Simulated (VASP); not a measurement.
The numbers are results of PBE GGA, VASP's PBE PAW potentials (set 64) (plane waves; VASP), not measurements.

Input for VASP

**POSCAR**
```
BeS(110) slab
1
    4.8774940563     0.0000000000     0.0000000000
    0.0000000000     3.4489090980    -0.0000000000
   -0.0000000000    -0.0000000000    32.2676277990
Be S
10 10
Direct
  0.0000000000   0.0000000000   0.7404900000
  0.5000000000   0.5000000000   0.6870480000
  0.0000000000   0.0000000000   0.6336060000
  0.5000000000   0.5000000000   0.5801630000
  0.0000000000   0.0000000000   0.5267210000
  0.5000000000   0.5000000000   0.4732790000
  0.0000000000   0.0000000000   0.4198370000
  0.5000000000   0.5000000000   0.3663940000
  0.0000000000   0.0000000000   0.3129520000
  0.5000000000   0.5000000000   0.2595100000
  0.2500000000   0.0000000000   0.6870480000
  0.7500000000   0.5000000000   0.7404900000
  0.2500000000   0.0000000000   0.5801630000
  0.7500000000   0.5000000000   0.6336060000
  0.2500000000   0.0000000000   0.4732790000
  0.7500000000   0.5000000000   0.5267210000
  0.2500000000   0.0000000000   0.3663940000
  0.7500000000   0.5000000000   0.4198370000
  0.2500000000   0.0000000000   0.2595100000
  0.7500000000   0.5000000000   0.3129520000
```

INCAR:
```
ISIF = 2   ! forces and stress, cell fixed
LCHARG = .FALSE.
IDIPOL = 3
SYSTEM = BeS(110) slab
PREC = Normal
ENCUT = 400   ! plane-wave cut-off (eV)
IBRION = 2   ! conjugate gradients
LASPH = .TRUE.   ! aspherical one-centre terms
ALGO = Normal   ! blocked Davidson
LREAL = Auto   ! projection in real space or not
NELM = 100   ! most electronic steps
DIPOL = 0.5 0.5 0.5
ISMEAR = 0
GGA = PE   ! PBE
NELMIN = 4
EDIFF = 1E-5
SIGMA = 0.05
LWAVE = .TRUE.
NSW = 50
LDIPOL = .TRUE.
EDIFFG = -0.03   ! ionic stop
```

KPOINTS:
```
Automatic mesh
0
Gamma
4 6 1
0 0 0
```

POTCAR, in this order: Be S (PBE.64 set). Program: vasp_std.

The resulting files:

OSZICAR:
```
...
DAV:   1    -0.987851403967E+02   -0.15176E-01   -0.31637E+00  1230   0.589E+00    0.149E+00
DAV:   2    -0.988004241465E+02   -0.15284E-01   -0.17927E-01  1488   0.167E+00    0.494E-01
DAV:   3    -0.987996436925E+02    0.78045E-03   -0.51936E-03  1600   0.370E-01    0.373E-01
DAV:   4    -0.987994048722E+02    0.23882E-03   -0.19063E-03  1512   0.205E-01    0.242E-01
DAV:   5    -0.987995020962E+02   -0.97224E-04   -0.49950E-04  1496   0.928E-02    0.985E-02
DAV:   6    -0.987995287863E+02   -0.26690E-04   -0.18309E-04  1440   0.754E-02    0.434E-02
DAV:   7    -0.987995502899E+02   -0.21504E-04   -0.10636E-04  1584   0.423E-02    0.181E-02
DAV:   8    -0.987995520898E+02   -0.17999E-05   -0.18914E-05   984   0.162E-02
   7 F= -.98799552E+02 E0= -.98799552E+02  d E =-.295808E-01
       N       E                     dE             d eps       ncg     rms          rms(c)
DAV:   1    -0.987996954319E+02   -0.14514E-03   -0.34221E-02  1254   0.611E-01    0.141E-01
DAV:   2    -0.987998620256E+02   -0.16659E-03   -0.19641E-03  1488   0.175E-01    0.498E-02
DAV:   3    -0.987998524114E+02    0.96141E-05   -0.57170E-05  1520   0.385E-02    0.379E-02
DAV:   4    -0.987998498892E+02    0.25222E-05   -0.17243E-05  1008   0.209E-02
   8 F= -.98799850E+02 E0= -.98799850E+02  d E =-.298786E-01
       N       E                     dE             d eps       ncg     rms          rms(c)
DAV:   1    -0.988085266782E+02   -0.86743E-02   -0.34398E-01  1224   0.211E+00    0.390E-01
DAV:   2    -0.988099799338E+02   -0.14533E-02   -0.18455E-02  1520   0.521E-01    0.178E-01
DAV:   3    -0.988099923768E+02   -0.12443E-04   -0.75225E-04  1520   0.114E-01    0.127E-01
DAV:   4    -0.988099874222E+02    0.49547E-05   -0.62219E-05  1472   0.320E-02
   9 F= -.98809987E+02 E0= -.98809987E+02  d E =-.101375E-01
       N       E                     dE             d eps       ncg     rms          rms(c)
DAV:   1    -0.988119157383E+02   -0.19234E-02   -0.21729E-01  1224   0.169E+00    0.306E-01
DAV:   2    -0.988128069572E+02   -0.89122E-03   -0.11538E-02  1528   0.414E-01    0.158E-01
DAV:   3    -0.988128302243E+02   -0.23267E-04   -0.53945E-04  1520   0.951E-02    0.109E-01
DAV:   4    -0.988128316400E+02   -0.14157E-05   -0.40139E-05  1304   0.266E-02
  10 F= -.98812832E+02 E0= -.98812832E+02  d E =-.129818E-01
       N       E                     dE             d eps       ncg     rms          rms(c)
DAV:   1    -0.988143299343E+02   -0.14997E-02   -0.59903E-01  1224   0.262E+00    0.600E-01
DAV:   2    -0.988177333157E+02   -0.34034E-02   -0.39331E-02  1496   0.754E-01    0.226E-01
DAV:   3    -0.988175651263E+02    0.16819E-03   -0.74976E-04  1520   0.135E-01    0.157E-01
DAV:   4    -0.988174738877E+02    0.91239E-04   -0.36488E-04  1512   0.777E-02    0.973E-02
DAV:   5    -0.988174878945E+02   -0.14007E-04   -0.12952E-04  1504   0.428E-02    0.416E-02
DAV:   6    -0.988174942272E+02   -0.63327E-05   -0.21117E-05  1080   0.191E-02
  11 F= -.98817494E+02 E0= -.98817494E+02  d E =-.466259E-02
       N       E                     dE             d eps       ncg     rms          rms(c)
DAV:   1    -0.988174953805E+02   -0.74860E-05   -0.51042E-02  1236   0.765E-01    0.179E-01
DAV:   2    -0.988177947297E+02   -0.29935E-03   -0.34878E-03  1496   0.222E-01    0.620E-02
DAV:   3    -0.988177832421E+02    0.11488E-04   -0.65299E-05  1488   0.402E-02    0.425E-02
DAV:   4    -0.988177778894E+02    0.53526E-05   -0.26292E-05  1152   0.220E-02
  12 F= -.98817778E+02 E0= -.98817778E+02  d E =-.494625E-02
       N       E                     dE             d eps       ncg     rms          rms(c)
DAV:   1    -0.988177512251E+02    0.32017E-04   -0.57259E-01  1224   0.247E+00    0.547E-01
DAV:   2    -0.988206588895E+02   -0.29077E-02   -0.34430E-02  1480   0.702E-01    0.221E-01
DAV:   3    -0.988205165736E+02    0.14232E-03   -0.78539E-04  1528   0.134E-01    0.160E-01
DAV:   4    -0.988204343216E+02    0.82252E-04   -0.30919E-04  1512   0.728E-02    0.995E-02
DAV:   5    -0.988204472832E+02   -0.12962E-04   -0.10117E-04  1488   0.372E-02    0.279E-02
DAV:   6    -0.988204497979E+02   -0.25147E-05   -0.59002E-06   992   0.993E-03
  13 F= -.98820450E+02 E0= -.98820450E+02  d E =-.267191E-02
       N       E                     dE             d eps       ncg     rms          rms(c)
DAV:   1    -0.988201398246E+02    0.30746E-03   -0.10916E-01  1224   0.108E+00    0.238E-01
DAV:   2    -0.988207042491E+02   -0.56442E-03   -0.66380E-03  1496   0.307E-01    0.946E-02
DAV:   3    -0.988206785549E+02    0.25694E-04   -0.14478E-04  1528   0.580E-02    0.693E-02
DAV:   4    -0.988206645517E+02    0.14003E-04   -0.55811E-05  1400   0.314E-02    0.430E-02
DAV:   5    -0.988206673494E+02   -0.27976E-05   -0.18440E-05  1024   0.171E-02
  14 F= -.98820667E+02 E0= -.98820667E+02  d E =-.288946E-02
       N       E                     dE             d eps       ncg     rms          rms(c)
DAV:   1    -0.988210582356E+02   -0.39368E-03   -0.32679E-01  1224   0.191E+00    0.406E-01
DAV:   2    -0.988227997680E+02   -0.17415E-02   -0.19590E-02  1472   0.530E-01    0.172E-01
DAV:   3    -0.988227577890E+02    0.41979E-04   -0.40476E-04  1536   0.921E-02    0.119E-01
DAV:   4    -0.988227185485E+02    0.39240E-04   -0.11318E-04  1488   0.396E-02    0.790E-02
DAV:   5    -0.988227219704E+02   -0.34218E-05   -0.69875E-05  1464   0.288E-02
  15 F= -.98822722E+02 E0= -.98822722E+02  d E =-.205462E-02
       N       E                     dE             d eps       ncg     rms          rms(c)
DAV:   1    -0.988220566051E+02    0.66194E-03   -0.23644E-01  1224   0.163E+00    0.350E-01
DAV:   2    -0.988233152611E+02   -0.12587E-02   -0.14276E-02  1480   0.451E-01    0.142E-01
DAV:   3    -0.988232890399E+02    0.26221E-04   -0.30298E-04  1536   0.795E-02    0.979E-02
DAV:   4    -0.988232633255E+02    0.25714E-04   -0.75231E-05  1480   0.324E-02    0.651E-02
DAV:   5    -0.988232651502E+02   -0.18247E-05   -0.48833E-05  1392   0.243E-02
  16 F= -.98823265E+02 E0= -.98823265E+02  d E =-.259780E-02
       N       E                     dE             d eps       ncg     rms          rms(c)
DAV:   1    -0.988237644235E+02   -0.50110E-03   -0.23107E-01  1224   0.164E+00    0.339E-01
DAV:   2    -0.988250009137E+02   -0.12365E-02   -0.14403E-02  1496   0.454E-01    0.144E-01
DAV:   3    -0.988249695367E+02    0.31377E-04   -0.30048E-04  1520   0.806E-02    0.101E-01
DAV:   4    -0.988249456037E+02    0.23933E-04   -0.54990E-05  1464   0.282E-02    0.713E-02
DAV:   5    -0.988249437241E+02    0.18796E-05   -0.55081E-05  1408   0.270E-02
  17 F= -.98824944E+02 E0= -.98824944E+02  d E =-.167857E-02
       N       E                     dE             d eps       ncg     rms          rms(c)
DAV:   1    -0.988249162447E+02    0.29359E-04   -0.34038E-02  1224   0.631E-01    0.133E-01
DAV:   2    -0.988250951009E+02   -0.17886E-03   -0.21243E-03  1504   0.174E-01    0.519E-02
DAV:   3    -0.988250921527E+02    0.29482E-05   -0.48676E-05  1472   0.322E-02    0.347E-02
DAV:   4    -0.988250896937E+02    0.24590E-05   -0.70274E-06   952   0.110E-02
  18 F= -.98825090E+02 E0= -.98825090E+02  d E =-.182454E-02
       N       E                     dE             d eps       ncg     rms          rms(c)
DAV:   1    -0.988251738576E+02   -0.81705E-04   -0.99282E-02  1224   0.107E+00    0.250E-01
DAV:   2    -0.988257224726E+02   -0.54862E-03   -0.64609E-03  1488   0.308E-01    0.949E-02
DAV:   3    -0.988256898519E+02    0.32621E-04   -0.11374E-04  1536   0.653E-02    0.712E-02
DAV:   4    -0.988256760493E+02    0.13803E-04   -0.75492E-05  1488   0.438E-02    0.472E-02
DAV:   5    -0.988256802140E+02   -0.41647E-05   -0.32096E-05  1208   0.222E-02
  19 F= -.98825680E+02 E0= -.98825680E+02  d E =-.590520E-03
```

OUTCAR:
```
------------------------ aborting loop because EDIFF is reached ----------------------------------------
  FORCE on cell =-STRESS in cart. coord.  units (eV):
  Direction    XX          YY          ZZ          XY          YZ          ZX
  --------------------------------------------------------------------------------------
  Total       -0.6098582     -1.4699969     -0.6357911      0.0000000      0.0000000      0.0000000
  in kB       -1.8000888     -4.3389183     -1.8766335      0.0000000      0.0000000      0.0000000
  external PRESSURE =      -2.6718802 kB  Pullay stress =       0.0000000 kB
  volume of cell :      542.81
      direct lattice vectors                 reciprocal lattice vectors
     4.877494056  0.000000000  0.000000000     0.205023315  0.000000000  0.000000000
     0.000000000  3.448909098  0.000000000     0.000000000  0.289946755  0.000000000
     0.000000000  0.000000000 32.267627799     0.000000000  0.000000000  0.030990812
  FREE ENERGIE OF THE ION-ELECTRON SYSTEM (eV)
  ---------------------------------------------------
  free  energy   TOTEN  =       -98.8256802140 eV

  energy  without entropy=      -98.8256802140  energy(sigma->0) =      -98.82568021

 reached required accuracy - stopping structural energy minimisation
```
(Selected blocks of OUTCAR.)

**CONTCAR**
```
BeS(110) slab
   1.00000000000000
     4.8774940562999998    0.0000000000000000    0.0000000000000000
     0.0000000000000000    3.4489090980000001    0.0000000000000000
     0.0000000000000000    0.0000000000000000   32.2676277990000031
  Be              S
    10    10
Direct
     0.9406858610288480    0.0000000000000000    0.7287096346235309
     0.5097608190271345    0.5000000000000000    0.6895154788906295
     0.0079203238851655    0.0000000000000000    0.6335434288679430
     0.5078127013441520    0.5000000000000000    0.5806520002887013
     0.0066469081246498    0.0000000000000000    0.5267470623222035
     0.5066469081246499    0.5000000000000000    0.4732529376777966
     0.0078127013441522    0.0000000000000000    0.4193479997112985
     0.5079203238851656    0.5000000000000000    0.3664565711320573
     0.0097608190271344    0.0000000000000000    0.3104845211093705
     0.4406858610288478    0.5000000000000000    0.2712903653764691
     0.2592282663973125    0.0000000000000000    0.6874938544336032
     0.7480816429484325    0.5000000000000000    0.7437919952961249
     0.2573677727766484    0.0000000000000000    0.5802912919413996
     0.7560495274823712    0.5000000000000000    0.6342829313792439
     0.2564461769852862    0.0000000000000000    0.4730994862965001
     0.7564461769852859    0.5000000000000000    0.5269005137034998
     0.2560495274823709    0.0000000000000000    0.3657170686207558
     0.7573677727766485    0.5000000000000000    0.4197087080586005
     0.2480816429484324    0.0000000000000000    0.2562080047038751
     0.7592282663973128    0.5000000000000000    0.3125061455663968
```

File OUTCAR:
```
 val. band max:       -0.8815502919   @ k =   0.0000   0.0000   0.0000

 cond. band min:       1.9601811982   @ k =   0.0000   0.5000   0.0000


 Fermi energy:        -0.6304475833

 k-point     1 :       0.0000    0.0000    0.0000
  band No.  band energies     occupation
      1     -14.3581      2.00000
      2     -14.1651      2.00000
      3     -13.8522      2.00000
      4     -13.4431      2.00000
      5     -12.9841      2.00000
      6     -12.6128      2.00000
      7     -12.3980      2.00000
      8     -12.3374      2.00000
      9     -12.2180      2.00000
     10     -12.2159      2.00000
     11      -5.7242      2.00000
     12      -5.5530      2.00000
     13      -5.2742      2.00000
     14      -5.2366      2.00000
     15      -5.1401      2.00000
     16      -4.6661      2.00000
     17      -4.6567      2.00000
     18      -4.5790      2.00000
     19      -3.9271      2.00000
     20      -3.9250      2.00000
     21      -3.8074      2.00000
     22      -3.3734      2.00000
     23      -3.3520      2.00000
     24      -3.2198      2.00000
     25      -3.0480      2.00000
     26      -2.9592      2.00000
     27      -2.8972      2.00000
     28      -2.5968      2.00000
     29      -2.2529      2.00000
     30      -2.1642      2.00000
     31      -2.1347      2.00000
     32      -1.7509      2.00000
     33      -1.5398      2.00000
     34      -1.4077      2.00000
     35      -1.3974      2.00000
     36      -1.1482      2.00000
     37      -1.0533      2.00000
     38      -0.9720      2.00000
     39      -0.9551      2.00000
     40      -0.8816      2.00000
     41       2.4456      0.00000
     42       2.8902      0.00000
     43       3.4916      0.00000
     44       3.9455      0.00000
     45       3.9640      0.00000
     46       4.1331      0.00000
     47       4.3990      0.00000
     48       4.7613      0.00000
     49       4.7691      0.00000
     50       4.9042      0.00000
     51       4.9124      0.00000
...
```

The cell is a thin slab with vacuum, built from BeS (zinc blende): (110) face.
